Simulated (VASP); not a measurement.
# FeIr in VASP: single point with PBE

Aim: the single point of FeIr with PBE.

Program: VASP 6.6.1. These are calculated values, not measurements. Logs are shortened: lines on timing, memory, paths and dates and some standing lists are left out, and cuts for length are marked.

### 1 The cell of the first run

The cell holds a slab with vacuum, 4 atoms: a = 5.418 Å, b = 3.831 Å, c = 15.779 Å, α = 90.00°, β = 90.00°, γ = 45.00°.

### 2 Single point, PBE, collinear spin, antiferromagnetic start

INCAR reads:

```
PREC = Accurate
ENCUT = 520
EDIFF = 1E-6
ISMEAR = -1
SIGMA = 0.05
LREAL = False
LASPH = True
NELM = 150
ALGO = Normal
ISIF = 2
LWAVE = False
LCHARG = False
ISPIN = 2
MAGMOM = 0 0 2.8 -2.8
LORBIT = 11
LMAXMIX = 4
GGA = PE
NBANDS = 29
```

KPOINTS reads:

```
Automatic mesh
0
Gamma
  8 16 1
```

POSCAR reads:

```
FeIr
1.0
    5.4181360000      0.0000000000      0.0000000000
    2.7090680000      2.7090680000      0.0000000000
    0.0000000000      0.0000000000     15.7794000000
Ir Fe
2 2
Direct
    0.0000000000      0.0000000000      0.4499215200
    0.5000000000      0.0000000000      0.4499215200
    0.0000000000      0.5000000000      0.5500784800
    0.5000000000      0.5000000000      0.5500784800
```

Potentials or basis: VASP PAW PBE potentials, release 64 (Ir, Fe).

Command:

```
$ cat potpaw_PBE.64/Ir/POTCAR potpaw_PBE.64/Fe/POTCAR > POTCAR
$ mpirun -np 1 vasp_std > vasp.out
```

OUTCAR:

```text
PREC = Accurate
   ENCUT = 520
   EDIFF = 1E-6
   ISMEAR = -1
   LREAL = False
   LASPH = True
   NELM = 150
   ISIF = 2
   ISPIN = 2
   LORBIT = 11
   GGA = PE

 ion  position               nearest neighbor table
   1  0.000  0.000  0.450-   3 2.48   3 2.48   4 2.48   4 2.48   2 2.71   2 2.71   2 2.71   2 2.71

   2  0.500  0.000  0.450-   4 2.48   3 2.48   4 2.48   3 2.48   1 2.71   1 2.71   1 2.71   1 2.71

   3  0.000  0.500  0.550-   1 2.48   1 2.48   2 2.48   2 2.48   4 2.71   4 2.71   4 2.71   4 2.71
[... 9 lines left out ...]
 A1 = (   2.7090680000,  -2.7090680000,   0.0000000000)
 A2 = (   2.7090680000,   2.7090680000,   0.0000000000)
 A3 = (   0.0000000000,   0.0000000000,  15.7794000000)

Analysis of symmetry for initial positions (statically):
=====================================================================
 Subroutine PRICEL returns following result:

  LATTYP: Found a simple tetragonal cell.
 ALAT       =     2.7090680000
 C/A-ratio  =     5.8246599938
[... 12 lines left out ...]
 Subroutine GETGRP returns: Found  8 space group operations
 (whereof  8 operations were pure point group operations)
 out of a pool of 16 trial point group operations.

The static configuration has the point symmetry C_4v.

Analysis of symmetry for dynamics (positions and initial velocities):
=====================================================================
 Subroutine PRICEL returns following result:

  LATTYP: Found a simple tetragonal cell.
 ALAT       =     2.7090680000
 C/A-ratio  =     5.8246599938
[... 12 lines left out ...]
 Subroutine GETGRP returns: Found  8 space group operations
 (whereof  8 operations were pure point group operations)
 out of a pool of 16 trial point group operations.

The dynamic configuration has the point symmetry C_4v.

Analysis of structural, dynamic, and magnetic symmetry:
=====================================================================
 Subroutine PRICEL returns following result:

  LATTYP: Found a simple tetragonal cell.
 ALAT       =     2.7090680000
 C/A-ratio  =     5.8246599938
[... 12 lines left out ...]
 Subroutine GETGRP returns: Found  8 space group operations
 (whereof  8 operations were pure point group operations)
 out of a pool of 16 trial point group operations.

The overall configuration has the point symmetry C_4v.

 Subroutine INISYM returns: Found  8 space group operations
 (whereof  8 operations are pure point group operations),
 and found     2 'primitive' translations

----------------------------------------------------------------------------------------

                                     Primitive cell

  volume of cell :     115.8058

  direct lattice vectors                    reciprocal lattice vectors
     0.000000000 -2.709068000  0.000000000     0.000000000 -0.369130638  0.000000000
     2.709068000  0.000000000  0.000000000     0.369130638  0.000000000  0.000000000
     0.000000000  0.000000000 15.779400000     0.000000000  0.000000000  0.063373766

  length of vectors
     2.709068000  2.709068000 15.779400000     0.369130638  0.369130638  0.063373766

  position of ions in fractional coordinates (direct lattice)
     0.000000000  0.000000000  0.449921520
     0.500000000  0.500000000  0.550078480

  ion indices of the primitive-cell ions
   primitive index   ion index
                 1           1
                 2           3

----------------------------------------------------------------------------------------

 KPOINTS: Automatic mesh

Automatic generation of k-mesh.
 Grid dimensions read from file:
 generate k-points for:    8   16    1

 Generating k-lattice:

  Cartesian coordinates                     Fractional coordinates (reciprocal lattice)
     0.023070665 -0.023070665  0.000000000     0.125000000  0.000000000  0.000000000
     0.000000000  0.023070665  0.000000000     0.000000000  0.062500000  0.000000000
     0.000000000  0.000000000  0.063373766     0.000000000  0.000000000  1.000000000

  Length of vectors
     0.032626847  0.023070665  0.063373766

  Shift w.r.t. Gamma in fractional coordinates (k-lattice)
     0.000000000  0.000000000  0.000000000

 Subroutine IBZKPT returns following result:
 ===========================================

 Found     25 irreducible k-points:

 Following reciprocal coordinates:
            Coordinates               Weight
  0.000000  0.000000  0.000000      1.000000
  0.125000  0.000000  0.000000      4.000000
  0.250000  0.000000  0.000000      4.000000
  0.375000  0.000000  0.000000      4.000000
  0.500000  0.000000  0.000000      2.000000
  0.000000  0.062500  0.000000      4.000000
[... 16 lines left out ...]
 -0.125000  0.375000  0.000000      4.000000
  0.000000  0.437500  0.000000      4.000000
   k-points           NKPTS =     25   k-points in BZ     NKDIM =     25   number of bands    NBANDS=     29
   number of dos      NEDOS =    301   number of ions     NIONS =      4
   total plane-waves  NPLWV = 134400
   dimension x,y,z NGX =    40 NGY =   28 NGZ =  120
   dimension x,y,z NGXF=    80 NGYF=   56 NGZF=  240
   ions per type =               2   2
   NGX,Y,Z   is equivalent  to a cutoff of  12.27, 12.15, 12.64 a.u.
   NGXF,Y,Z  is equivalent  to a cutoff of  24.55, 24.30, 25.29 a.u.
 SYSTEM =  unknown system
   PREC   = accura    normal or accurate (medium, high low for compatibility)
   ISTART =      0    job   : 0-new  1-cont  2-samecut
   ICHARG =      2    charge: 1-file 2-atom 10-const
   ISPIN  =      2    spin polarized calculation?
   LNONCOLLINEAR =      F non collinear calculations
   LSORBIT =      F    spin-orbit coupling
   LASPH  =      T    aspherical Exc in radial PAW
   ENCUT  =  520.0 eV  38.22 Ry    6.18 a.u.  10.07  7.12 29.34*2*pi/ulx,y,z
   NELM   =    150;   NELMIN=  2; NELMDL= -5     # of ELM steps
   EDIFF  = 0.1E-05   stopping-criterion for ELM
   LREAL  =      F    real-space projection
[... 7 lines left out ...]
   TEBEG  =    0.0;   TEEND  =   0.0 temperature during run
   PSTRESS=    0.0 pullay stress
   NELECT =      34.0000    total number of electrons
   NUPDOWN=      -1.0000    fix difference up-down
   EMIN   =  10.00;   EMAX   =-10.00  energy-range for DOS
   EFERMI =   0.00;   METHOD = LEGACY
   ISMEAR =    -1;   SIGMA  =   0.05  broadening in eV -4-tet -1-fermi 0-gaus
   EFERMI_NEDOS =   21; number of points for ismear=-14 and -15
   IALGO  =     38    algorithm
   IMIX   =      4    mixing-type and parameters
     AMIX     =   0.40;   BMIX     =  1.00
     AMIX_MAG =   1.60;   BMIX_MAG =  1.00
  volume/ion in A,a.u.               =      57.90       390.75
  Fermi-wavevector in a.u.,A,eV,Ry     =   0.863603  1.631974 10.147374  0.745811
  Thomas-Fermi vector in A             =   1.981578
   LORBIT       =     11    0 simple, 1 ext, 2 COOP (PROOUT), +10 PAW based schemes
   GGA     = PE    functional components
   LHFCALC =     F    Hartree Fock is set to
   AEXX    =    0.0000 exact exchange contribution
   IVDW    =     0    specifies the selected vdW correction
   LEPSILON=     F    determine dielectric tensor
   LRPA    =     F    only Hartree local field effects (RPA)
 spin polarized calculation
  energy-cutoff  :      520.00
  volume of cell :      231.61
 maximum number of plane-waves:      6264
   NGX = 21   NGY = 15   NGZ = 59

 number of electron      34.0000011 magnetization      -0.0000000

 number of electron      34.0000011 magnetization       0.0000000

 Free energy of the ion-electron system (eV)
  ---------------------------------------------------
  ext. energy  EPLUGINS =         0.00000000
  ---------------------------------------------------
  free energy    TOTEN  =       -30.08852039 eV

  energy without entropy =      -30.03826182  energy(sigma->0) =      -30.06339110

 E-fermi :  -1.8454     XC(G=0):  -4.3067

 val. band max:       -1.8623356222   @ k =   0.0000   0.1875   0.0000
 cond. band min:      -1.8452978570   @ k =   0.0000   0.1250   0.0000
 fundamental gap:      0.0170377652
 Fermi energy:        -1.8454415529

 spin component 1

 k-point     1 :       0.0000    0.0000    0.0000
  band No.  band energies     occupation
      1      -9.8823      1.00000
      2      -7.7377      1.00000
      3      -7.3834      1.00000
      4      -7.1623      1.00000
      5      -6.4152      1.00000
      6      -6.4152      1.00000
[... 757 lines left out ...]
     28       3.6692      0.00000
     29       5.9210      0.00000

 [... further k-points ...]

 spin component 2

 k-point     1 :       0.0000    0.0000    0.0000
  band No.  band energies     occupation
      1      -9.8823      1.00000
      2      -7.7377      1.00000
      3      -7.3834      1.00000
      4      -7.1623      1.00000
      5      -6.4152      1.00000
      6      -6.4152      1.00000
[... 757 lines left out ...]
     28       3.6692      0.00000
     29       5.9210      0.00000

 [... further k-points ...]

------------------------ aborting loop because EDIFF is reached ----------------------------------------

  FORCE on cell =-STRESS in cart. coord.  units (eV):
  Direction    XX          YY          ZZ          XY          YZ          ZX
  --------------------------------------------------------------------------------------
  -------------------------------------------------------------------------------------
  Total       -2.2071785     -2.2071785     -0.3413234      0.0000000      0.0000000      0.0000000
  in kB      -15.2681968    -15.2681968     -2.3611107      0.0000000      0.0000000      0.0000000
  external PRESSURE =     -10.9658348 kB  Pullay stress =       0.0000000 kB

 VOLUME and BASIS-vectors are now :
 -----------------------------------------------------------------------------
  energy-cutoff  :      520.00
  volume of cell :      231.61
      direct lattice vectors                 reciprocal lattice vectors
     5.418136000  0.000000000  0.000000000     0.184565319 -0.184565319  0.000000000
     2.709068000  2.709068000  0.000000000     0.000000000  0.369130638  0.000000000
     0.000000000  0.000000000 15.779400000     0.000000000  0.000000000  0.063373766

 POSITION                                       TOTAL-FORCE (eV/Angst)
 -----------------------------------------------------------------------------------
      0.00000      0.00000      7.09949         0.000000     -0.000000      0.102553
      2.70907      0.00000      7.09949        -0.000000      0.000000      0.102553
      1.35453      1.35453      8.67991         0.000000      0.000000     -0.102553
      4.06360      1.35453      8.67991        -0.000000     -0.000000     -0.102553
 -----------------------------------------------------------------------------------
    total drift:                               -0.000000      0.000000     -0.000328

  FREE ENERGIE OF THE ION-ELECTRON SYSTEM (eV)
  ---------------------------------------------------
  free  energy   TOTEN  =       -30.0885203902 eV

  energy  without entropy=      -30.0382618191  energy(sigma->0) =      -30.06339110

 total charge

# of ion       s       p       d       tot
------------------------------------------
    1        0.717   0.518   7.013   8.248
    2        0.717   0.518   7.013   8.248
    3        0.452   0.435   6.151   7.038
    4        0.452   0.435   6.151   7.038
--------------------------------------------------
tot          2.337   1.905  26.329  30.571

 magnetization (x)

# of ion       s       p       d       tot
------------------------------------------
    1        0.000   0.000   0.000   0.000
    2        0.000   0.000   0.000   0.000
    3        0.033   0.047   2.726   2.806
    4       -0.033  -0.047  -2.726  -2.806
--------------------------------------------------
tot          0.000   0.000   0.000   0.000
```

Wall time 9.8 min (1 thread of Intel Xeon Platinum 8259CL at 2.50GHz (Skylake/Cascade Lake), shared host); peak memory 0.6 GiB.

What came out:

```
Free energy                                           : -30.0885 eV
Largest force                                         : 0.103 eV/Å
Band gap on the k mesh                                : zero (filled and empty bands overlap)
Net moment                                            : 0.00 μB per cell
Site moments                                          : Ir +0.00; Fe +2.81, -2.81 μB
Valence electrons inside the program's atomic spheres : Ir 8.25; Fe 7.04
```

Forces on the atoms (eV/Å):
```
Ir   0.000  0.000  0.103
Ir   0.000  0.000  0.103
Fe   0.000  0.000 -0.103
Fe   0.000  0.000 -0.103
```

Caveat: there is no dipole correction, which matters where the two faces differ; the antiferromagnetic order is the one typed at the start, and another may lie lower; spin-orbit coupling is left out, which moves the levels of the heavy elements.
